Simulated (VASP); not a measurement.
VASP input:

File KPOINTS:
```
Regular mesh
0
G
8 8 8
```

### POSCAR
```
LaNi2B2C
1
   -1.8892050000     1.8892050000     4.9091950000
    1.8892050000    -1.8892050000     4.9091950000
    1.8892050000     1.8892050000    -4.9091950000
La Ni B C
1 2 2 1
Direct
  0.0000000000   0.0000000000   0.0000000000
  0.7500000000   0.2500000000   0.5000000000
  0.2500000000   0.7500000000   0.5000000000
  0.3481300000   0.3481300000   0.0000000000
  0.6518700000   0.6518700000   0.0000000000
  0.5000000000   0.5000000000   0.0000000000
```

### INCAR
```
ALGO=Normal
EDIFF=1E-6
ENCUT=400
GGA_COMPAT=F
ISIF=2
ISMEAR=-1
LASPH=T
LCHARG=F
LMAXMIX=6
LNONCOLLINEAR=T
LORBIT=11
LREAL=F
LSORBIT=T
LWAVE=F
MAGMOM=18*0.0
NELM=100
PREC=Accurate
SIGMA=0.1
SYSTEM=LaNi2B2C
```

POTCAR, in this order: La Ni B C (LDA.64 set). Program: vasp_ncl.

### Question
Write an equivalent input for the unnamed code.

### Answer
One equivalent input (not run):
Unnamed-code input:
```yaml
crystal:
  lattice:
    - [-1.8892050, 1.8892050, 4.9091950]
    - [1.8892050, -1.8892050, 4.9091950]
    - [1.8892050, 1.8892050, -4.9091950]
  atoms:
    - { symbol: La, position: [0.0000000, 0.0000000, 0.0000000] }
    - { symbol: Ni, position: [0.7500000, 0.2500000, 0.5000000] }
    - { symbol: Ni, position: [0.2500000, 0.7500000, 0.5000000] }
    - { symbol: B, position: [0.3481300, 0.3481300, 0.0000000] }
    - { symbol: B, position: [0.6518700, 0.6518700, 0.0000000] }
    - { symbol: C, position: [0.5000000, 0.5000000, 0.0000000] }
kpoints:
  mp_grid: { grid: [8, 8, 8] }
hamiltonian:
  xc: lda
  pseudopotentials: { kind: paw }
magnetization: { noncollinear: true, spin_orbit: true }
scf:
  occupations: { method: fermi_dirac, width: 0.1 }
  max_iter: 100
output: { forces: true, stress: true, eigenvalues: true }
```
The two are equivalent in intent, not identical: each code has its own PAW files, so the cut-off isn't converted (ENCUT is set for VASP's; basis.ecutwfc is left out, and the unnamed code then takes the one that its files recommend); the unnamed code stops its SCF on the density residual and VASP on the energy change (EDIFF); the unnamed code's lda is the Perdew-Wang form, while the LDA potentials of VASP carry Perdew-Zunger's.

The structure comes from a computed database's LaNi2B2C entry (I4/mmm); how it stands against other phases isn't given here. The cell was not relaxed at this level. The run is one of a series of settings (GGA_COMPAT = .FALSE., LNONCOLLINEAR = .TRUE., LSORBIT = .TRUE., MAGMOM = 0.0 0.0 0.0 0.0 0.0 0.0 0.0 0.0 0.0 0.0 0.0 0.0 0.0 0.0 0.0 0.0 0.0 0.0, program vasp_ncl against the base run), some of them coarse on purpose.
